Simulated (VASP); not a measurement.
Data:

```xyz
2
Lattice="0.0000 3.0278 3.0278 3.0278 0.0000 3.0278 3.0278 3.0278 0.0000" Properties=species:S:1:pos:R:3 pbc="T T T"
Hg     0.0000     0.0000     0.0000
Te     1.5139     1.5139     1.5139
```

Method: PBE GGA, VASP's PBE PAW potentials (set 64) (plane waves; VASP 6.6.1). Settings: 500 eV cut-off, 10×10×10 Γ-centred mesh, first-order Methfessel-Paxton smearing of 0.10 eV, potentials Hg Te.

Energy and stress use the plane-wave basis of the starting cell.

The ions, cell shape and volume at an external pressure of 30.0 GPa are relaxed. Predict the relaxed structure.

```xyz
2
Lattice="0.0000 2.9575 2.9575 2.9575 0.0000 2.9575 2.9575 2.9575 0.0000" Properties=species:S:1:pos:R:3 pbc="T T T"
Hg     0.0000     0.0000     0.0000
Te     1.4787     1.4787     1.4787
```
Space group F-43m (216), at a tolerance of 0.03 Å.

How do energy and volume change from the first to the last step?

The energy (σ→0) changes by +292.3 meV/atom and the volume by -6.8 %, in 5 ionic steps.

```
step  E(σ→0) (eV)  max force (eV/Å)  pressure (GPa)  volume (Å³)
----  -----------  ----------------  --------------  -----------
1         -2.7948             0.000           20.09        55.52
2          0.5179             0.000           74.70        42.83
3         -2.2613             0.000           29.21        52.01
4         -2.2237             0.000           29.81        51.81
5         -2.2101             0.000           30.07        51.74
```

The compound is HgTe in the zinc blende structure. This run relaxes it under an external pressure of 30 GPa, where this phase is hypothetical: real HgTe transforms to other, denser structures at far lower pressure. Symmetry was kept, so distortions that lower it aren't found.
